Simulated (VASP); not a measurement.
Input:

```xyz
5
Lattice="3.9960 0.0000 0.0000 0.0000 3.9960 0.0000 0.0000 0.0000 3.9960" Properties=species:S:1:pos:R:3 pbc="T T T"
K      0.0000     0.0000     0.0000
Ta     1.9980     1.9980     1.9980
O      1.9980     0.0000     1.9980
O      0.0000     1.9980     1.9980
O      1.9980     1.9980     0.0000
```

Calculation: r2SCAN meta-GGA, VASP's PBE PAW potentials (set 64) (plane waves; VASP). Numerical set-up: 600 eV cut-off, 8×8×8 Γ-centred mesh, Gaussian smearing of 0.050 eV, potentials K_sv Ta_pv O.

Unless said otherwise, spin-orbit coupling is left out, though it shifts the bands of the heavy elements here.

Each row applies one change to this cell, which was relaxed at other settings and keeps the small stress of the first row; at a fixed cut-off the stress holds a Pulay part, so it need not integrate to ΔE exactly. Stress is in GPa, positive when the cell is compressed; gaps are those on the k-mesh, and 0.00 means metallic.

| change | ΔE (meV/atom) | σxx | σyy | σzz | largest shear component, with its sign (GPa) | largest force (eV/Å) | gap (eV) |
|---|---|---|---|---|---|---|---|
| none | 0.0 | -0.19 | -0.19 | -0.19 | 0.00 | 0.000 | 2.59 |
| shear strain γ_xy = +0.5 % | 0.1 | -0.18 | -0.18 | -0.18 | -0.54 | 0.000 | 2.58 |
| shear strain γ_xy = -0.5 % | 0.1 | -0.18 | -0.18 | -0.18 | 0.54 | 0.000 | 2.58 |
| shear strain γ_xy = +1.0 % | 0.4 | -0.18 | -0.18 | -0.18 | -1.07 | 0.000 | 2.57 |
| shear strain γ_xy = -1.0 % | 0.4 | -0.18 | -0.18 | -0.18 | 1.07 | 0.000 | 2.57 |
| shear strain γ_xy = +1.5 % | 1.0 | -0.18 | -0.18 | -0.18 | -1.61 | 0.000 | 2.56 |
| shear strain γ_xy = -1.5 % | 1.0 | -0.17 | -0.17 | -0.18 | 1.61 | 0.000 | 2.56 |
| shear strain γ_xy = +2.0 % | 1.7 | -0.16 | -0.16 | -0.17 | -2.15 | 0.000 | 2.55 |
| shear strain γ_xy = -2.0 % | 1.7 | -0.17 | -0.17 | -0.17 | 2.15 | 0.000 | 2.55 |
| shear strain γ_xy = +2.5 % | 2.7 | -0.15 | -0.15 | -0.16 | -2.69 | 0.000 | 2.54 |
| shear strain γ_xy = -2.5 % | 2.7 | -0.16 | -0.16 | -0.17 | 2.69 | 0.000 | 2.54 |
| shear strain γ_xy = +3.0 % | 3.9 | -0.14 | -0.14 | -0.16 | -3.23 | 0.000 | 2.53 |
| shear strain γ_xy = -3.0 % | 3.9 | -0.14 | -0.14 | -0.16 | 3.23 | 0.000 | 2.53 |

Failed runs are left out, and for metals the shear rows, which the mesh's noise covers.

The compound is KTaO3 in the cubic perovskite structure.
